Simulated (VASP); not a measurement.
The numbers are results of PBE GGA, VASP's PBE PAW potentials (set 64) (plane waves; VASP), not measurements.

A VASP calculation is set up with these files.

INCAR:
```
SYSTEM = PbSe
PREC = Accurate; ENCUT = 400; LREAL = .FALSE.
LASPH = .TRUE.; NBANDS = 42
EDIFF = 1E-7; NELM = 100; ALGO = Normal
LMAXMIX = 4
ISMEAR = 0; SIGMA = 0.01
GGA = PE
LWAVE = .FALSE.; LCHARG = .FALSE.; NEDOS = 1001
LOPTICS = .TRUE.; CSHIFT = 0.1
```

### POSCAR
```
PbSe
1
    0.0000000000     3.1063353715     3.1063353715
    3.1063353715     0.0000000000     3.1063353715
    3.1063353715     3.1063353715     0.0000000000
Pb Se
1 1
Direct
  0.0000000000   0.0000000000   0.0000000000
  0.5000000000   0.5000000000   0.5000000000
```

### KPOINTS
```
kpoints
0
G
17 17 17
```

POTCAR, in this order: Pb_d Se (PBE.64 set). Program: vasp_std.

Output of the run:

File OUTCAR:
```
 ion  position               nearest neighbor table
   1  0.000  0.000  0.000-   2 3.11   2 3.11   2 3.11   2 3.11   2 3.11   2 3.11
   2  0.500  0.500  0.500-   1 3.11   1 3.11   1 3.11   1 3.11   1 3.11   1 3.11
  LATTYP: Found a face centered cubic cell.
 ALAT       =     6.2126707430
 Subroutine PRICEL returns:
 Original cell was already a primitive cell.
 Subroutine GETGRP returns: Found 48 space group operations
The static configuration has the point symmetry O_h .
The dynamic configuration has the point symmetry O_h .
 Subroutine INISYM returns: Found 48 space group operations
 Subroutine IBZKPT returns following result:
 Found    165 irreducible k-points:

 Following reciprocal coordinates:
            Coordinates               Weight
  0.000000  0.000000  0.000000      1.000000
  0.058824  0.000000  0.000000      8.000000
  0.117647  0.000000  0.000000      8.000000
  0.176471  0.000000  0.000000      8.000000
  0.235294  0.000000  0.000000      8.000000
  0.294118  0.000000  0.000000      8.000000
  0.352941  0.000000  0.000000      8.000000
  0.411765  0.000000  0.000000      8.000000
  0.470588  0.000000  0.000000      8.000000
  0.058824  0.058824  0.000000      6.000000
  0.117647  0.058824  0.000000     24.000000
  0.176471  0.058824  0.000000     24.000000
  0.235294  0.058824  0.000000     24.000000
  0.294118  0.058824  0.000000     24.000000
  0.352941  0.058824  0.000000     24.000000
  0.411765  0.058824  0.000000     24.000000
  0.470588  0.058824  0.000000     24.000000
 -0.470588  0.058824  0.000000     24.000000
 -0.411765  0.058824  0.000000     24.000000
 -0.352941  0.058824  0.000000     24.000000
 -0.294118  0.058824  0.000000     24.000000
 -0.235294  0.058824  0.000000     24.000000
 -0.176471  0.058824  0.000000     24.000000
 -0.117647  0.058824  0.000000     24.000000
 -0.058824  0.058824  0.000000     12.000000
  0.117647  0.117647  0.000000      6.000000
  0.176471  0.117647  0.000000     24.000000
  0.235294  0.117647  0.000000     24.000000
  0.294118  0.117647  0.000000     24.000000
  0.352941  0.117647  0.000000     24.000000
  0.411765  0.117647  0.000000     24.000000
  0.470588  0.117647  0.000000     24.000000
 -0.470588  0.117647  0.000000     24.000000
 -0.411765  0.117647  0.000000     24.000000
 -0.352941  0.117647  0.000000     24.000000
 -0.294118  0.117647  0.000000     24.000000
 -0.235294  0.117647  0.000000     24.000000
 -0.176471  0.117647  0.000000     24.000000
 -0.117647  0.117647  0.000000     12.000000
  0.176471  0.176471  0.000000      6.000000
   k-points           NKPTS =    165   k-points in BZ     NKDIM =    165   number of bands    NBANDS=     42
   number of dos      NEDOS =   1001   number of ions     NIONS =      2
   total plane-waves  NPLWV =  27000
   dimension x,y,z NGX =    30 NGY =   30 NGZ =   30
   dimension x,y,z NGXF=    60 NGYF=   60 NGZF=   60
   ions per type =               1   1
   PREC   = accura    normal or accurate (medium, high low for compatibility)
   ISTART =      0    job   : 0-new  1-cont  2-samecut
   ICHARG =      2    charge: 1-file 2-atom 10-const
   ISPIN  =      1    spin polarized calculation?
   LNONCOLLINEAR =      F non collinear calculations
   LSORBIT =      F    spin-orbit coupling
   INIWAV =      1    electr: 0-lowe 1-rand  2-diag
   ENCUT  =  400.0 eV  29.40 Ry    5.42 a.u.   7.16  7.16  7.16*2*pi/ulx,y,z
   NELM   =    100;   NELMIN=  2; NELMDL= -5     # of ELM steps
   EDIFF  = 0.1E-06   stopping-criterion for ELM
   LREAL  =      F    real-space projection
   NLSPLINE    = F    spline interpolate recip. space projectors
   LMAXMIX     =    4 max onsite mixed and CHGCAR
...
```

### OSZICAR
```
       N       E                     dE             d eps       ncg     rms          rms(c)
DAV:   1     0.172343628667E+03    0.17234E+03   -0.61305E+03 14578   0.395E+02
DAV:   2     0.964521695129E+01   -0.16270E+03   -0.14667E+03 14840   0.156E+02
DAV:   3    -0.806072537335E+01   -0.17706E+02   -0.17397E+02 16596   0.492E+01
DAV:   4    -0.850990260041E+01   -0.44918E+00   -0.44865E+00 16960   0.779E+00
DAV:   5    -0.851810793268E+01   -0.82053E-02   -0.82040E-02 17736   0.108E+00    0.272E+00
DAV:   6    -0.820105044837E+01    0.31706E+00   -0.49680E-01 22520   0.237E+00    0.155E+00
DAV:   7    -0.819445198268E+01    0.65985E-02   -0.64344E-02 19360   0.615E-01    0.791E-01
DAV:   8    -0.819762807919E+01   -0.31761E-02   -0.70801E-03 16182   0.388E-01    0.915E-02
DAV:   9    -0.819779991531E+01   -0.17184E-03   -0.65424E-04 20332   0.106E-01    0.622E-02
DAV:  10    -0.819781454812E+01   -0.14633E-04   -0.13281E-04 16022   0.286E-02    0.959E-03
DAV:  11    -0.819782260139E+01   -0.80533E-05   -0.18513E-05 17234   0.183E-02    0.862E-03
DAV:  12    -0.819782234570E+01    0.25570E-06   -0.88181E-07 16698   0.256E-03    0.246E-03
DAV:  13    -0.819782225317E+01    0.92528E-07   -0.16355E-07 16254   0.123E-03
   1 F= -.81978223E+01 E0= -.81978223E+01  d E =-.207979E-12
 imaginary and real dielectric function
```

**OUTCAR**
```
------------------------ aborting loop because EDIFF is reached ----------------------------------------
  FORCE on cell =-STRESS in cart. coord.  units (eV):
  Direction    XX          YY          ZZ          XY          YZ          ZX
  --------------------------------------------------------------------------------------
  Total        0.0305842      0.0305842      0.0305842     -0.0000000     -0.0000000      0.0000000
  in kB        0.8173961      0.8173961      0.8173961     -0.0000000     -0.0000000      0.0000000
  external PRESSURE =       0.8173961 kB  Pullay stress =       0.0000000 kB
  volume of cell :       59.95
      direct lattice vectors                 reciprocal lattice vectors
     0.000000000  3.106335372  3.106335372    -0.160961371  0.160961371  0.160961371
     3.106335372  0.000000000  3.106335372     0.160961371 -0.160961371  0.160961371
     3.106335372  3.106335372  0.000000000     0.160961371  0.160961371 -0.160961371
  FREE ENERGIE OF THE ION-ELECTRON SYSTEM (eV)
  ---------------------------------------------------
  free  energy   TOTEN  =        -8.1978222532 eV

  energy  without entropy=       -8.1978222532  energy(sigma->0) =       -8.19782225

 plasma frequency squared (from intraband transitions) (eV^2)
  --------------------------------------------------------------------------------------
       0.000      -0.000       0.000
      -0.000       0.000      -0.000
       0.000       0.000       0.000

 plasma frequency squared (from interband transitions, int dw w eps(2)(w)) (eV^2)
  --------------------------------------------------------------------------------------
     387.732       0.000      -0.000       0.000       0.000      -0.000
      -0.000      -0.000     387.732       0.000      -0.000      -0.000
       0.000       0.000      -0.000       0.000     387.732       0.000
```
(Selected blocks of OUTCAR.)

The dielectric response may not be converged in the k-mesh: the odd Γ-centred mesh misses the L point, where PbSe has its smallest gap.

The compound is PbSe in the rock salt structure. It was relaxed first.
